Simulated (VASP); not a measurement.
Given:

```
MnAs
1.0
    0.00000     2.74113     2.74113
    2.74113     0.00000     2.74113
    2.74113     2.74113     0.00000
Mn As
1 1
Cartesian
  0.00000   0.00000   0.00000
  1.37057   1.37057   1.37057
```
Starting moments (μB, in the order of the record's atoms Mn As): 3.2 -0.2.

Level of theory: PBEsol GGA, VASP's PBE PAW potentials (set 64) (plane waves; VASP 6.6.1). Run with 400 eV cut-off, 13×13×13 Γ-centred mesh, tetrahedra with Blöchl corrections, potentials Mn_pv As.

Question: What does the run give for the cell moment, energy per atom (σ→0), band gap (on the k-mesh) with the smallest direct gap where there is one?

Answer: 
The band gap (on the k-mesh) comes out as none (metal, semimetal or under 0.01 eV). The cell moment comes out as 3.27 μB and the energy per atom (σ→0) is -7.081 eV/atom.

Question: Give the moment on each site (PAW-sphere projection).

Answer: 
| site | moment (μB) |
|---|---|
| Mn1 | 3.26 |
| As2 | -0.15 |

The structure was generated: MnAs was put into the zinc blende type (F-43m), which need not be its known phase. It was relaxed first, which changed the volume by -22 %.
